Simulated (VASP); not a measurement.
Data:

```yaml
crystal:
  lattice:
    - [0.00000, 2.96249, 2.96249]
    - [2.96249, 0.00000, 2.96249]
    - [2.96249, 2.96249, 0.00000]
  atoms:
    - { symbol: Eu, position: [0.00000, 0.00000, 0.00000] }
    - { symbol: S, position: [0.50000, 0.50000, 0.50000] }
```

The numbers are results of MS2 meta-GGA, VASP's PBE PAW potentials (set 64) (plane waves; VASP), not measurements. Run with 520 eV cut-off, 8×8×8 Γ-centred mesh, Gaussian smearing of 0.050 eV, potentials Eu_2 S.

The 4f electrons are frozen in the core of the lanthanide potential, so 4f levels, which can set the real gap, and their magnetism are missing.

Problem. Estimate the energy per atom (σ→0), pressure, band gap (on the k-mesh) with the smallest direct gap where there is one.

Solution. 
```
Item                                         Result
-----------------------------------  --------------
band gap (on the k-mesh)                    2.32 eV
smallest direct gap (on the k-mesh)         2.76 eV
energy per atom (σ→0)                -1.766 eV/atom
pressure                                  -3.31 GPa
```

The absolute energy has meaning only against runs of the same code, potentials and settings.

The compound is EuS in the rock salt structure. This cell is one point of a volume scan, at 1.06 of the reference volume.
